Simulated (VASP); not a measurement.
```
TlBr
1.0
    3.92250     0.00000     0.00000
    0.00000     3.92250     0.00000
    0.00000     0.00000     3.92250
Tl Br
1 1
Cartesian
  0.00000   0.00000   0.00000
  1.96125   1.96125   1.96125
```

These are optB86b-vdW, VASP's PBE PAW potentials (set 64) (plane waves; VASP 6.6.1) values and carry that method's errors. Settings: 520 eV cut-off, 7×7×7 Γ-centred mesh, Gaussian smearing of 0.050 eV, potentials Tl_d Br.

Task: What does the run give for the energy per atom (σ→0)?

Result: 
The energy per atom (σ→0) is -0.438 eV/atom.

The compound is TlBr in the CsCl type structure. This cell is one point of a volume scan, at 0.97 of the reference volume.
